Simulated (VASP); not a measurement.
Input:

```
CELL_PARAMETERS angstrom
      0.00000     3.26896     3.26896
      3.26896     0.00000     3.26896
      3.26896     3.26896     0.00000
ATOMIC_POSITIONS crystal
  Sn 0.00000 0.00000 0.00000
  Sn 0.25000 0.25000 0.25000
```

The numbers are results of PBEsol GGA, VASP's PBE PAW potentials (set 64) (plane waves; VASP), not measurements. Settings: 480 eV cut-off, 10×10×10 Γ-centred mesh, first-order Methfessel-Paxton smearing of 0.10 eV, potentials Sn_d.

Stress in GPa, positive for a compressed cell; the cube axes lie along x, y and z, and the ions stay on their sites.

| strain | σxx | σyy | σzz |
|---|---|---|---|
| none | -0.01 | -0.01 | -0.01 |
| εxx = -0.5 %, εyy = -0.5 %, εzz = -0.5 % | 0.63 | 0.63 | 0.63 |
| εxx = -2.0 %, εyy = -2.0 %, εzz = -2.0 % | 2.89 | 2.89 | 2.89 |
| εzz = +0.5 % | -0.16 | -0.16 | -0.30 |
| εyy = +1.5 %, εzz = +1.5 % | -0.88 | -1.27 | -1.27 |

Fit C11 and C12 to these rows, and predict the stress for εxx = -4.0 %, εzz = -4.0 %.

Least squares on Δσ_i = −C11 ε_i − C12 (ε_j + ε_k) over all components shown gives C11 = 63 GPa and C12 = 37 GPa, and so σxx, σyy, σzz = 4.02, 2.97, 4.02 GPa. The run gave 4.57, 3.20, 4.57 GPa; the difference holds the non-linear terms and numerical noise.

Left out are shears, moved atoms, failed runs and, from the fit, strains over 2.5 %.

The compound is Sn in the diamond structure, grey tin, stable below 13 °C.
